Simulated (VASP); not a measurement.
A VASP calculation is set up with these files.

File POSCAR:
```
Rb
1
   -2.8814777140     2.8814720606     2.8815353487
    2.8814749920    -2.8815504984     2.8814727289
    2.8814742686     2.8814682203    -2.8815410277
Rb
1
Direct
  0.0000000000   0.0000000000   0.0000000000
```

**KPOINTS**
```
Automatic mesh
0
Gamma
7 7 7
0 0 0
```

INCAR:
```
SYSTEM = Rb
PREC = Accurate
ENCUT = 400
EDIFF = 1E-6
NELM = 100
ALGO = Normal
LREAL = .FALSE.
LASPH = .TRUE.
ISMEAR = 1
SIGMA = 0.1
GGA = PE
LMAXMIX = 4
LWAVE = .FALSE.
LCHARG = .FALSE.
ISIF = 2
```

POTCAR, in this order: Rb_sv (PBE.64 set). Program: vasp_std.

One choice in this input is risky. Which, and does it do harm here?

The risk: the lattice vectors carry noise near SYMPREC. Here it wastes work but does not spoil the result. VASP finds only 4 symmetry operations instead of 48, so it needs 100 irreducible k-points instead of 20, and it warns of inconsistent Bravais lattice types. Still, the run (PBE GGA, plane waves, VASP's PBE PAW potentials (set 64)) converges to the same energy and pressure as with the safe setting.
**OSZICAR**
```
       N       E                     dE             d eps       ncg     rms          rms(c)
DAV:   1     0.433766553731E+02    0.43377E+02   -0.29007E+03  1600   0.659E+02
DAV:   2     0.134403847638E+01   -0.42033E+02   -0.41589E+02  1744   0.133E+02
DAV:   3    -0.879441365164E+00   -0.22235E+01   -0.22215E+01  2136   0.355E+01
DAV:   4    -0.933202836882E+00   -0.53761E-01   -0.53493E-01  2624   0.481E+00
DAV:   5    -0.933828275345E+00   -0.62544E-03   -0.62532E-03  2400   0.337E-01    0.107E+00
DAV:   6    -0.934636630903E+00   -0.80836E-03   -0.17034E-03  2592   0.282E-01    0.641E-01
DAV:   7    -0.935686748215E+00   -0.10501E-02   -0.32300E-03  2144   0.387E-01    0.433E-02
DAV:   8    -0.935811409849E+00   -0.12466E-03   -0.12926E-04  2328   0.106E-01    0.158E-02
DAV:   9    -0.935818636928E+00   -0.72271E-05   -0.62341E-06  2736   0.210E-02    0.470E-03
DAV:  10    -0.935818259866E+00    0.37706E-06   -0.22718E-06  2104   0.960E-03
   1 F= -.93581826E+00 E0= -.93579465E+00  d E =-.708435E-04
```

The compound is Rb in the bcc structure. The cell was not relaxed at this level.
